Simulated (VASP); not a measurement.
All values below come from PBE GGA, VASP's PBE PAW potentials (set 64) (plane waves; VASP 6.6.1).

A VASP calculation is set up with these files.

POSCAR:
```
B31N31Si
1
    7.2488848259     0.0000000000     0.0000000000
    0.0000000000     7.2488848259     0.0000000000
    0.0000000000     0.0000000000     7.2488848259
B N Si
31 31 1
Direct
  0.5023049370   0.0028611605   0.0029237241
  0.7536737814   0.2500593872   0.9982772482
  0.7555859353   0.9982007700   0.2504367318
  0.0035309556   0.0017449350   0.0012750275
  0.2532240435   0.2519518316   0.0029336176
  0.5003895737   0.5032954957   0.9983053713
  0.7541001798   0.7527980289   0.9980223015
  0.2529157949   0.0025909650   0.2525076709
  0.7684472897   0.5180448029   0.2343218657
  0.5003707828   0.9969033506   0.5068494064
  0.7585051506   0.2353828620   0.5029330301
  0.7532325686   0.9990049028   0.7529598119
  0.0031820434   0.5037372839   0.9980330835
  0.2520992490   0.7532018035   0.0012661431
  0.0043377392   0.2503565780   0.2530490742
  0.2485495507   0.5052113782   0.2504600467
  0.5007436507   0.7539788062   0.2530537387
  0.0032750623   0.9983435944   0.5031187823
  0.2472270694   0.2500182643   0.5068687621
  0.4856964086   0.5081073430   0.5029473818
  0.7493468776   0.7503204203   0.5006198064
  0.2515488872   0.0012139645   0.7538890511
  0.5016081469   0.2512463798   0.7528292086
  0.7491337797   0.4988046695   0.7479526846
  0.0038850729   0.7535057376   0.2492174324
  0.0006823656   0.4990009675   0.5005935523
  0.2486854542   0.7529319133   0.5031755660
  0.0007827691   0.2497157521   0.7514145595
  0.2493064892   0.5028624419   0.7529935254
  0.5000780564   0.7504452820   0.7514233205
  0.0010174428   0.7506573083   0.7508215046
  0.6358100123   0.1246039887   0.1245753973
  0.8765214937   0.3762029848   0.1271666919
  0.8818262271   0.1213722121   0.3762273034
  0.1286554164   0.1273126465   0.1274458280
  0.3749578336   0.3854660076   0.1245878836
  0.6265719001   0.6261367008   0.1271739133
  0.8785467825   0.8749394156   0.1252615377
  0.3729868469   0.1226449828   0.3887648259
  0.8746001799   0.6242249665   0.3754974277
  0.6261116571   0.1230585860   0.6285813423
  0.8728849488   0.3738113815   0.6216840515
  0.8781081751   0.1259487348   0.8759117629
  0.1253357962   0.6281872059   0.1252679088
  0.3777033102   0.8782605152   0.1274481936
  0.1265720043   0.3761981661   0.3767940471
  0.3717075362   0.6314720711   0.3762544939
  0.6265510486   0.8761840085   0.3767902175
  0.1248514101   0.1250700226   0.6293432640
  0.3733783232   0.3757597987   0.6286396906
  0.6241226090   0.6225241717   0.6217073318
  0.8758981599   0.8741238463   0.6263261288
  0.3775329662   0.1271504438   0.8782669286
  0.6264441056   0.3760901107   0.8758419433
  0.8755194888   0.6251481444   0.8741876429
  0.1261202071   0.8757411498   0.3772649320
  0.1244777094   0.6255325801   0.6263388475
  0.3754387629   0.8745032430   0.6293678496
  0.1252080583   0.3763961392   0.8766974783
  0.3763048915   0.6277636531   0.8759457985
  0.6267561002   0.8748352299   0.8766951208
  0.1266516833   0.8762714000   0.8769923050
  0.5329932476   0.2826431115   0.2924708814
```

**INCAR**
```
ISPIN = 2
ENCUT = 400
LREAL = Auto
NELMIN = 4
ISYM = 0
SIGMA = 0.05
LORBIT = 11
LCHARG = .FALSE.
LASPH = .TRUE.
EDIFF = 1E-6   # SCF stop (eV)
NUPDOWN = 1
NELM = 100
SYSTEM = B31N31Si
LHYPERFINE = .TRUE.
GGA = PE   # PBE
MAGMOM = 63*0.0159
ISMEAR = 0   # Gaussian
LWAVE = .TRUE.
ALGO = Fast   # Davidson, then RMM-DIIS
PREC = Normal
NELECT = 251.0
```

### KPOINTS
```
Regular mesh
0
gamma
 1 1 1
0 0 0
```

POTCAR, in this order: B N Si (PBE.64 set). Program: vasp_gam. Read from the step before: WAVECAR.

The resulting files:

File OUTCAR:
```
 ion  position               nearest neighbor table
   1  0.502  0.003  0.003-  53 1.56  45 1.56  32 1.58  61 1.59
   2  0.754  0.250  0.998-  32 1.55  43 1.55  54 1.57  33 1.58
   3  0.756  0.998  0.250-  38 1.55  32 1.56  34 1.57  48 1.58  63 2.64
   4  0.004  0.002  0.001-  62 1.56  43 1.57  38 1.57  35 1.58
   5  0.253  0.252  0.003-  35 1.56  53 1.56  36 1.58  59 1.59
   6  0.500  0.503  0.998-  36 1.55  60 1.55  54 1.57  37 1.58
   7  0.754  0.753  0.998-  61 1.55  55 1.56  38 1.56  37 1.60
   8  0.253  0.003  0.253-  35 1.57  45 1.57  39 1.58  56 1.58
   9  0.768  0.518  0.234-  40 1.49  33 1.51  37 1.51  63 2.45
  10  0.500  0.997  0.507-  58 1.55  39 1.55  41 1.56  48 1.58  63 2.60
  11  0.759  0.235  0.503-  34 1.53  41 1.55  42 1.56  63 2.26
  12  0.753  0.999  0.753-  52 1.57  61 1.57  43 1.57  41 1.57
  13  0.003  0.504  0.998-  59 1.55  55 1.56  44 1.56  33 1.60
  14  0.252  0.753  0.001-  62 1.56  60 1.57  44 1.57  45 1.58
  15  0.004  0.250  0.253-  46 1.56  35 1.56  34 1.57  33 1.59
  16  0.249  0.505  0.250-  44 1.55  36 1.56  47 1.57  46 1.58  63 2.64
  17  0.501  0.754  0.253-  48 1.56  45 1.56  47 1.57  37 1.59
  18  0.003  0.998  0.503-  56 1.55  34 1.55  49 1.57  52 1.57
  19  0.247  0.250  0.507-  49 1.55  39 1.55  50 1.56  46 1.58  63 2.60
  20  0.486  0.508  0.503-  47 1.53  50 1.55  51 1.56  63 2.26
  21  0.749  0.750  0.501-  48 1.56  51 1.57  52 1.57  40 1.58
  22  0.252  0.001  0.754-  62 1.56  49 1.57  58 1.57  53 1.57
  23  0.502  0.251  0.753-  54 1.56  53 1.56  50 1.58  41 1.58
  24  0.749  0.499  0.748-  54 1.56  51 1.57  42 1.57  55 1.59
...
```

### OSZICAR
```
       N       E                     dE             d eps       ncg     rms          rms(c)
DAV:   1    -0.548539631469E+03   -0.54854E+03   -0.13970E-05   792   0.972E-03    0.240E-03
RMM:   2    -0.548539631399E+03    0.70098E-07   -0.11840E-06   396   0.307E-03    0.124E-03
RMM:   3    -0.548539631389E+03    0.96043E-08   -0.28371E-07   475   0.128E-03    0.638E-04
RMM:   4    -0.548539631391E+03   -0.14315E-08   -0.33988E-08   270   0.559E-04
   1 F= -.54853963E+03 E0= -.54853963E+03  d E =-.142683E-11  mag=     1.0000
```

**OUTCAR**
```
------------------------ aborting loop because EDIFF is reached ----------------------------------------
  FORCE on cell =-STRESS in cart. coord.  units (eV):
  Direction    XX          YY          ZZ          XY          YZ          ZX
  --------------------------------------------------------------------------------------
  Total      -13.7699576    -13.7849306    -19.0229621     -7.7797538     -7.5861850     -7.5986043
  in kB      -57.9201378    -57.9831184    -80.0156850    -32.7237329    -31.9095305    -31.9617695
  external PRESSURE =     -65.3063137 kB  Pullay stress =       0.0000000 kB
  volume of cell :      380.90
      direct lattice vectors                 reciprocal lattice vectors
     7.248884826  0.000000000  0.000000000     0.137952254  0.000000000  0.000000000
     0.000000000  7.248884826  0.000000000     0.000000000  0.137952254  0.000000000
     0.000000000  0.000000000  7.248884826     0.000000000  0.000000000  0.137952254
 POSITION                                       TOTAL-FORCE (eV/Angst)
 -----------------------------------------------------------------------------------
      3.64115      0.02074      0.02119        -0.012174     -0.002010     -0.006142
      5.46329      1.81265      7.23640        -0.016460     -0.000049     -0.002802
      5.47716      7.23584      1.81539        -0.010324     -0.009839     -0.001313
      0.02560      0.01265      0.00924        -0.007392     -0.002947      0.005954
      1.83559      1.82637      0.02127         0.000657     -0.013466     -0.007098
      3.62727      3.64833      7.23660         0.000136     -0.007946     -0.004250
      5.46639      5.45695      7.23455         0.002103      0.001111      0.010441
      1.83336      0.01878      1.83040         0.004148     -0.012939     -0.010576
      5.57039      3.75525      1.69857        -0.007924     -0.001230      0.015488
      3.62713      7.22644      3.67409        -0.003665      0.001849     -0.006294
      5.49832      1.70626      3.64570        -0.000839      0.004079      0.003328
      5.46010      7.24167      5.45812         0.004551      0.000258      0.000301
      0.02307      3.65153      7.23463         0.001212      0.003770      0.009881
      1.82744      5.45987      0.00918         0.004897     -0.013363      0.008181
      0.03144      1.81481      1.83432        -0.002674      0.006516     -0.005127
      1.80171      3.66222      1.81556        -0.002443     -0.005105     -0.002275
      3.62983      5.46551      1.83436        -0.000964     -0.007630     -0.004048
      0.02374      7.23688      3.64705         0.002517      0.005020      0.007538
      1.79212      1.81235      3.67423         0.013003     -0.004293     -0.006808
      3.52076      3.68321      3.64581         0.005670      0.002652      0.004817
      5.43193      5.43899      3.62894         0.009263      0.003582      0.008981
      1.82345      0.00880      5.46485         0.008502      0.001727     -0.007463
      3.63610      1.82126      5.45717        -0.000688      0.001715     -0.011885
      5.43038      3.61578      5.42182         0.006556      0.003884      0.001787
      0.02816      5.46208      1.80655         0.003545      0.001967     -0.012684
      0.00495      3.61720      3.62875         0.005763      0.009181      0.013668
      1.80269      5.45792      3.64746         0.013508     -0.002635      0.001039
      0.00567      1.81016      5.44692         0.003038     -0.004692      0.014166
      1.80719      3.64519      5.45836         0.011614      0.009217     -0.000772
      3.62501      5.43989      5.44698        -0.008950     -0.002085      0.013970
      0.00738      5.44143      5.44262        -0.005242     -0.001580      0.000507
      4.60891      0.90324      0.90303         0.008003     -0.004104     -0.010437
      6.35380      2.72705      0.92182         0.001926     -0.000080      0.014090
      6.39226      0.87981      2.72723         0.005585      0.002999     -0.001434
      0.93261      0.92287      0.92384        -0.015717     -0.006041     -0.002979
      2.71803      2.79420      0.90312        -0.004954      0.001616     -0.010401
      4.54195      4.53879      0.92187         0.001315     -0.001189      0.016509
      6.36848      6.34234      0.90801         0.003351      0.008981     -0.001824
      2.70374      0.88904      2.81811        -0.001646     -0.002808     -0.007656
      6.33988      4.52493      2.72194        -0.007030     -0.004525     -0.005328
      4.53861      0.89204      4.55651         0.009442     -0.002667      0.005710
      6.32744      2.70972      4.50652         0.004207      0.001579      0.003054
      6.36531      0.91299      6.34938         0.008598      0.001609      0.009401
      0.90854      4.55366      0.90805         0.000277      0.002282     -0.002971
      2.73793      6.36641      0.92386        -0.013858     -0.002912     -0.001519
      0.91751      2.72702      2.73134        -0.019958     -0.000015      0.003260
      2.69447      4.57747      2.72743         0.006122      0.004272     -0.002710
      4.54180      6.35136      2.73131         0.004661     -0.009046      0.004776
      0.90503      0.90662      4.56204         0.011156     -0.002689     -0.004483
      2.70658      2.72384      4.55694        -0.002964      0.005647      0.000762
      4.52419      4.51261      4.50668         0.009905      0.004781     -0.000597
      6.34928      6.33642      4.54017        -0.001021      0.015631      0.004429
      2.73669      0.92170      6.36646        -0.000591      0.006528     -0.009712
      4.54102      2.72623      6.34888         0.004546      0.003623     -0.018114
      6.34654      4.53163      6.33689         0.002120      0.004301      0.014165
      0.91423      6.34815      2.73475         0.000103      0.008387     -0.020435
      0.90232      4.53441      4.54026         0.013143      0.000997      0.003906
      2.72151      6.33917      4.56222        -0.005107      0.015577     -0.008147
      0.90762      2.72845      6.35508        -0.003455     -0.022020      0.001730
      2.72779      4.55059      6.34963        -0.001572      0.005556      0.003449
      4.54328      6.34158      6.35506        -0.016877      0.003783     -0.001263
      0.91808      6.35199      6.35722        -0.013288     -0.002866     -0.004716
      3.86361      2.04885      2.12009        -0.007365     -0.001910     -0.001025
 -----------------------------------------------------------------------------------
    total drift:                               -0.073525     -0.063428     -0.058224
  FREE ENERGIE OF THE ION-ELECTRON SYSTEM (eV)
  ---------------------------------------------------
  free  energy   TOTEN  =      -548.5396313907 eV

  energy  without entropy=     -548.5396313907  energy(sigma->0) =     -548.53963139

 total charge

# of ion       s       p       d       tot
------------------------------------------
    1        0.667   1.333   0.000   2.000
    2        0.673   1.361   0.000   2.034
    3        0.673   1.357   0.000   2.030
    4        0.670   1.346   0.000   2.016
    5        0.667   1.333   0.000   1.999
    6        0.673   1.361   0.000   2.034
    7        0.673   1.342   0.000   2.015
    8        0.667   1.331   0.000   1.998
    9        0.711   1.320   0.000   2.030
   10        0.675   1.368   0.000   2.043
   11        0.679   1.313   0.000   1.992
   12        0.672   1.349   0.000   2.021
   13        0.673   1.342   0.000   2.015
   14        0.670   1.346   0.000   2.016
   15        0.671   1.347   0.000   2.018
   16        0.673   1.358   0.000   2.031
   17        0.671   1.347   0.000   2.018
   18        0.676   1.366   0.000   2.043
   19        0.676   1.368   0.000   2.043
   20        0.679   1.313   0.000   1.992
   21        0.670   1.347   0.000   2.017
...
```
(Selected blocks of OUTCAR.)

At this cut-off the stress carries a Pulay error, which pulls relaxed volumes low. The cell is charged, with a uniform compensating background.  The supercell is sampled at Γ alone, which is coarse: total energies, pressure and levels can be off, energies of defects by several tenths of an eV.

The cell is a supercell with a defect, built from BN (zinc blende): Si_N-vac_B as first set up, charge +1. In the structure above, Si has left the N site and sits near the empty B site, bonded to N atoms, so the defect is in effect Si on a B site next to an N vacancy.
